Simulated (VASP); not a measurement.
A 71-atom supercell of SnO2 (rutile) holds Sn vacancy in charge state -1. It is relaxed twice, with the total moment held at 1 and at 3 μB. Calculation: PBE GGA, VASP's PBE PAW potentials (set 64) (plane waves; VASP 6.6.1). Numerical set-up: PREC = Normal, LREAL = Auto, ISYM = 0, NELECT = 381.0, EDIFF = 1E-5, 400 eV cut-off, 1×1×1 Γ-centred mesh, Gaussian smearing of 0.050 eV, potentials Sn O.

The cell is charged, with a uniform compensating background. The supercell is sampled at Γ alone, which is coarse: total energies, pressure and levels can be off, energies of defects by several tenths of an eV.

Problem. Which spin state lies lower, and by how much?

Solution. The state with 3 μB lies lower, by 0.05 eV. That is within the error of the method.

The cell is a supercell with a defect, built from SnO2 (rutile).
